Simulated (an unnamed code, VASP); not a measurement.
## Te2PtWS2 (1T-PtS2 under 2H-WTe2, AC): VASP beside the unnamed code

One calculation is typed for both programs; each brings its own data sets. How far apart do they land? The cell is taken from a series of runs on this material, whose earlier steps may have relaxed, scaled, displaced or heated it; both programs get it as it stands.

Method: plane waves, with VASP 6.6.1 beside it; PBE with D3(BJ), in the unnamed code.

**1. The structure**

The cell holds 6 atoms: 2 S, 1 Pt, 2 Te and 1 W. Its edges and angles: a = 3.529 Å, b = 3.529 Å, c = 27.124 Å, α = 90.0°, β = 90.0°, γ = 120.0°. Vacuum lies along c.

**2. VASP: single point, PBE with D3(BJ)**

With cell and atoms fixed, the geometry can't cause a difference; cores, projectors, grids and the points listed under the comparison can.

Lines of VASP's logs that name or quote its potential files are left out.

INCAR

```
SYSTEM = Te2PtWS2
PREC = Accurate
ENCUT = 520
EDIFF = 1E-06
NELM = 120
ISMEAR = -1
SIGMA = 0.02585
LREAL = .FALSE.
ALGO = Normal
GGA = PE
IVDW = 12
NBANDS = 26
LASPH = .TRUE.
LORBIT = 11
LWAVE = .FALSE.
LCHARG = .FALSE.
ISIF = 2
LDIPOL = .TRUE.
IDIPOL = 3
DIPOL = 0.5 0.5 0.487
LVHAR = .TRUE.
GGA_COMPAT = .FALSE.
EFERMI = MIDGAP
NELMDL = -8
KPAR = 2
```

POSCAR

```
Te2PtWS2
1.0
    3.5291457696      0.0000000000      0.0000000000
   -1.7645728848      3.0563298901      0.0000000000
    0.0000000000      0.0000000000     27.1239718012
S Pt Te W
2 1 2 1
Direct
    0.6666666667      0.3333333333      0.3318098126
    0.3333333333      0.6666666667      0.4238795726
    0.0000000000      0.0000000000      0.3779133630
    0.0000000000      0.0000000000      0.5344036912
    0.0000000000      0.0000000000      0.6681901874
    0.6666666667      0.3333333333      0.6012259907
```

KPOINTS

```
Automatic mesh
0
Gamma
18 18 1
0 0 0
```

PAW data sets: S, Pt, Te and W (PBE family, release 64).

Launch:

```bash
mpirun -np 2 vasp_std
```

Numbers of over 12 decimals in the logs are rounded to 6 here.

Output:

```text
[banner, memory and clock lines left out]
running    2 mpi-ranks, on    1 nodes
 distrk:  each k-point on    1 cores,    2 groups
 distr:  one band on    1 cores,    1 groups

 POSCAR found type information on POSCAR S PtTeW
 POSCAR found :  4 types and       6 ions
 LDA part: xc-table for (Slater+PW92), standard interpolation
 POSCAR, INCAR and KPOINTS ok, starting setup
 FFT: planning ... GRIDC
 FFT: planning ... GRID_SOFT
 FFT: planning ... GRID
 WAVECAR not read
 entering main loop
       N       E                     dE             d eps       ncg     rms          rms(c)
DAV:   1     0.280627784425E+03    0.28063E+03   -0.14864E+04  1924   0.121E+03
DAV:   2    -0.680428302437E+01   -0.28743E+03   -0.27889E+03  2822   0.224E+02
DAV:   3    -0.360246974089E+02   -0.29220E+02   -0.28882E+02  2446   0.781E+01
DAV:   4    -0.369262153980E+02   -0.90152E+00   -0.89425E+00  2740   0.151E+01
DAV:   5    -0.369511392863E+02   -0.24924E-01   -0.24872E-01  2848   0.243E+00
DAV:   6    -0.369518051899E+02   -0.66590E-03   -0.66539E-03  2844   0.325E-01
DAV:   7    -0.369518146203E+02   -0.94304E-05   -0.94295E-05  2840   0.410E-02
DAV:   8    -0.369518147616E+02   -0.14128E-06   -0.14118E-06  2228   0.488E-03    0.263E+01
DAV:   9    -0.353008244388E+02    0.16510E+01   -0.10488E+01  2014   0.241E+01    0.154E+01
DAV:  10    -0.350884658312E+02    0.21236E+00   -0.42157E+00  1978   0.162E+01    0.607E+00
DAV:  11    -0.348737739560E+02    0.21469E+00   -0.51188E-01  2154   0.620E+00    0.142E+00
DAV:  12    -0.348598742344E+02    0.13900E-01   -0.16036E-01  2144   0.267E+00    0.826E-01
DAV:  13    -0.348599516466E+02   -0.77412E-04   -0.11793E-02  2282   0.675E-01    0.489E-01
DAV:  14    -0.348596998831E+02    0.25176E-03   -0.24307E-03  2378   0.304E-01    0.170E-01
[...]
DAV:  22    -0.348597258351E+02   -0.39075E-04   -0.15137E-05  2194   0.112E-02    0.771E-03
DAV:  23    -0.348597294915E+02   -0.36564E-05   -0.84670E-07  1658   0.455E-03    0.299E-03
DAV:  24    -0.348597357962E+02   -0.63047E-05   -0.61838E-07  1502   0.374E-03    0.228E-03
DAV:  25    -0.348597464580E+02   -0.10662E-04   -0.46307E-07  1526   0.227E-03    0.239E-03
DAV:  26    -0.348597497248E+02   -0.32668E-05   -0.18443E-07  1312   0.207E-03    0.158E-03
DAV:  27    -0.348597549832E+02   -0.52584E-05   -0.22487E-07  1404   0.163E-03    0.186E-03
DAV:  28    -0.348597562722E+02   -0.12890E-05   -0.59511E-08  1296   0.960E-04    0.522E-04
DAV:  29    -0.348597570833E+02   -0.81112E-06   -0.26364E-08  1120   0.614E-04
   1 F= -.37258482E+02 E0= -.37258481E+02  d E =-.187853E-05
```

From OUTCAR (step 2):

```text
ion  position               nearest neighbor table
   1  0.667  0.333  0.332-   3 2.39   3 2.39   3 2.39
   2  0.333  0.667  0.424-   3 2.39   3 2.39   3 2.39
   3  0.000  0.000  0.378-   2 2.39   2 2.39   2 2.39   1 2.39   1 2.39   1 2.39
   4  0.000  0.000  0.534-   6 2.73   6 2.73   6 2.73   5 3.63
   5  0.000  0.000  0.668-   6 2.73   6 2.73   6 2.73   4 3.63
   6  0.667  0.333  0.601-   4 2.73   4 2.73   4 2.73   5 2.73   5 2.73   5 2.73

  LATTYP: Found a hexagonal cell.
 ALAT       =     3.5291457696
 C/A-ratio  =     7.6857045790

 Subroutine GETGRP returns: Found  6 space group operations
 (whereof  6 operations were pure point group operations)

The static configuration has the point symmetry C_3v.

 Found     37 irreducible k-points:

   k-points           NKPTS =     37   k-points in BZ     NKDIM =     37   number of bands    NBANDS=     26

   dimension x,y,z NGX =    28 NGY =   28 NGZ =  210
   dimension x,y,z NGXF=    56 NGYF=   56 NGZF=  420

   ENCUT  =  520.0 eV  38.22 Ry    6.18 a.u.   6.56  6.56 50.43*2*pi/ulx,y,z

   NELECT =      40.0000    total number of electrons

 k-points in reciprocal lattice and weights: Automatic mesh
   0.00000000  0.00000000  0.00000000       0.003
   0.05555556  0.00000000  0.00000000       0.019
   0.11111111  0.00000000  0.00000000       0.019
   0.16666667  0.00000000  0.00000000       0.019
   0.22222222  0.00000000  0.00000000       0.019
   0.27777778  0.00000000  0.00000000       0.019
   0.33333333  0.00000000  0.00000000       0.019
   0.38888889  0.00000000  0.00000000       0.019
   0.44444444  0.00000000  0.00000000       0.019
[...]
0.33333333  0.27777778  0.00000000       0.037
   0.33333333  0.33333333  0.00000000       0.006

 dipolmoment           0.000000      0.000000     -0.018913 electrons x Angstroem

 average (electrostatic) potential at core
       1 -92.0261       2 -92.1007       3 -75.0291       4 -93.7728       5 -93.7582
       6 -45.1292

 E-fermi :   0.7056

 k-point     1 :       0.0000    0.0000    0.0000
  band No.  band energies     occupation
    ...
     16      -1.1088      2.00000
     17      -0.8383      2.00000
     18      -0.4022      2.00000
     19      -0.4022      2.00000
     20       0.2325      2.00000
     21       2.3550      0.00000
     22       2.3550      0.00000
     23       3.6202      0.00000
     24       3.6202      0.00000
     25       3.8858      0.00000
    ...

 k-point     2 :       0.0556    0.0000    0.0000
  band No.  band energies     occupation
    ...
     16      -1.0852      2.00000
     17      -0.8524      2.00000
     18      -0.4697      2.00000
     19      -0.3573      2.00000
     20       0.2445      2.00000
     21       2.1486      0.00000
     22       2.2984      0.00000
     23       3.4420      0.00000
     24       3.6095      0.00000
     25       3.6739      0.00000
    ...

 k-point     3 :       0.1111    0.0000    0.0000
  band No.  band energies     occupation
    ...
     16      -1.0383      2.00000
     17      -0.8779      2.00000
     18      -0.6510      2.00000
     19      -0.3224      2.00000
     20       0.2227      2.00000
     21       1.6951      0.00000
     22       2.1599      0.00000
     23       3.0452      0.00000
     24       3.1448      0.00000
     25       3.5449      0.00000
    ...

 Edisp (eV)   -2.39872

  Total      -0.41292    -0.41292    -0.39999     0.00000     0.00000     0.00000
  in kB      -2.26126    -2.26126    -2.19046     0.00000     0.00000     0.00000
  external pressure =       -2.24 kB  Pullay stress =        0.00 kB

  energy-cutoff  :      520.00
  volume of cell :      292.57
      direct lattice vectors                 reciprocal lattice vectors
     3.529145770  0.000000000  0.000000000     0.283354688  0.163594906  0.000000000
    -1.764572885  3.056329890  0.000000000     0.000000000  0.327189811  0.000000000
     0.000000000  0.000000000 27.123971801     0.000000000  0.000000000  0.036867757

 POSITION                                       TOTAL-FORCE (eV/Angst)
 -----------------------------------------------------------------------------------
      1.76457      1.01878      9.00000        -0.000000      0.000000      0.039550
     -0.00000      2.03755     11.49730         0.000000      0.000000     -0.038185
      0.00000      0.00000     10.25051        -0.000000      0.000000     -0.002162
      0.00000      0.00000     14.49515        -0.000000     -0.000000      0.070996
      0.00000      0.00000     18.12397        -0.000000      0.000000     -0.069977
      1.76457      1.01878     16.30764        -0.000000      0.000000     -0.000221
 -----------------------------------------------------------------------------------
    total drift:                                0.000000     -0.000000     -0.000051

  FREE ENERGIE OF THE ION-ELECTRON SYSTEM (eV)
  ---------------------------------------------------
  free  energy   TOTEN  =       -37.2584819954 eV

  energy  without entropy=      -37.2584801168  energy(sigma->0) =      -37.25848106

 vacuum level on the upper side and lower side of the slab         5.172         5.489

 total charge
# of ion       s       p       d       tot
------------------------------------------
    1        1.359   2.281   0.000   3.640
    2        1.363   2.280   0.000   3.644
    3        0.695   0.782   7.980   9.456
    4        1.385   1.989   0.069   3.443
    5        1.380   1.995   0.066   3.441
    6        0.511   0.518   4.143   5.172
--------------------------------------------------
tot          6.693   9.845  12.258  28.795

[... 3 further parts left out ...]
```

This run has no spin polarisation, so a moment on W, if there is one, isn't seen. The data set W keeps the semicore shell frozen, which is cheaper and a little less accurate.

(Part 1 of 2 ends here.)

[Lines on the potential files, build, host, timing and source positions are cut from VASP's logs without a mark.]

[Logs are printed without paths, hosts, clocks, repeated set-up lines and the standing remarks that a program may print on its own settings, such as how far it seeks lower states.]

[Hosts, paths, dates, database ids (printed as entryN), source tags and the programs' standing remarks are cut or masked in the printed files.]

[VASP runs that did not converge can be left out without a line of their own.]
